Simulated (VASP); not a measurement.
Level of theory: r2SCAN meta-GGA, VASP's PBE PAW potentials (set 64) (plane waves; VASP).

A VASP calculation is set up with these files.

**INCAR**
```
ALGO  =  Normal
EDIFF  =  1E-7
EDIFFG  =  -0.01
ENCUT  =  600
IBRION  =  2
ISIF  =  3
ISMEAR  =  0
LASPH  =  .TRUE.
LCHARG  =  .FALSE.
LMIXTAU  =  .TRUE.
LREAL  =  .FALSE.
LWAVE  =  .FALSE.
METAGGA  =  R2SCAN
NELM  =  100
NSW  =  40
PREC  =  Accurate
PSTRESS  =  150
SIGMA  =  0.05
SYSTEM  =  KF
```

POSCAR:
```
KF
1
    0.0000000000     2.6589489992     2.6589489992
    2.6589489992     0.0000000000     2.6589489992
    2.6589489992     2.6589489992    -0.0000000000
K F
1 1
Direct
  0.0000000000   0.0000000000   0.0000000000
  0.5000000000   0.5000000000   0.5000000000
```

### KPOINTS
```
Automatic mesh
0
Gamma
8 8 8
0 0 0
```

POTCAR, in this order: K_sv F (PBE.64 set). Program: vasp_std.

Energy and stress use the plane-wave basis of the starting cell.

### Question
Predict the energy per atom (σ→0), volume per atom, band gap (on the k-mesh).

### Answer

```json
{
 "energy per atom (σ→0)": "-708.5 kJ/mol-atom",
 "band gap (on the k-mesh)": "8.34 eV",
 "volume_per_atom": "14.87 Å^3/atom"
}
```

File OSZICAR:
```
...
DAV:   7    -0.146852522686E+02   -0.25108E-03   -0.15191E-04   844   0.170E-01    0.276E-02
DAV:   8    -0.146855446237E+02   -0.29236E-03   -0.51527E-04   744   0.283E-01    0.167E-02
DAV:   9    -0.146856288086E+02   -0.84185E-04   -0.84697E-05   700   0.127E-01    0.480E-03
DAV:  10    -0.146856285177E+02    0.29085E-06   -0.10156E-05   760   0.463E-02    0.458E-03
DAV:  11    -0.146856344402E+02   -0.59225E-05   -0.33624E-06   724   0.257E-02    0.133E-03
DAV:  12    -0.146856348143E+02   -0.37404E-06   -0.18106E-07   664   0.634E-03    0.429E-04
DAV:  13    -0.146856347731E+02    0.41199E-07   -0.30541E-08   400   0.250E-03
   3 F= -.11900920E+02 E0= -.11900920E+02  d E =-.445085E+00
```

The compound is KF in the rock salt structure. This run relaxes it under an external pressure of 15 GPa, where rock salt is metastable: compressed KF goes over to the CsCl structure at a lower pressure. Symmetry was kept, so distortions that lower it aren't found.
